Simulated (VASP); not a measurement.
A cell of P (black) near equilibrium:

```
CELL_PARAMETERS angstrom
      1.65765    -5.56974     0.00000
      1.65765     5.56974     0.00000
      0.00000     0.00000     4.54565
ATOMIC_POSITIONS crystal
  P  0.09503 0.90497 0.91373
  P  0.40497 0.59503 0.41373
  P  0.59503 0.40497 0.58627
  P  0.90497 0.09503 0.08627
```

Level of theory: PBE GGA, VASP's PBE PAW potentials (set 64) (plane waves; VASP).

Without a dispersion term in the relaxation, distances and binding between the weakly bound layers, chains or molecules are unreliable, and so is what depends on them.

| run | ΔE (meV/atom) | σxx | σyy | σzz | largest shear component, with its sign (GPa) | largest force (eV/Å) | gap (eV) |
|---|---|---|---|---|---|---|---|
| as it is | 0.0 | -0.11 | 0.18 | -0.14 | 0.00 | 0.017 | 0.13 |
| after one change | 3.1 | -0.01 | 1.79 | 0.07 | -0.02 | 0.514 | 0.28 |
Stress is in GPa, positive when the cell is compressed; gaps are those on the k-mesh, and 0.00 means metallic.

Question: What was changed between the two runs?
(A) atom 2 (P) moved by -0.050 Å along y
(B) atom 1 (P) moved by -0.200 Å along x
(C) isotropic strain of -0.5 %
(D) uniaxial strain of -4.0 % along y

Answer: A, atom 2 (P) moved by -0.050 Å along y

The compound is P in the black structure.
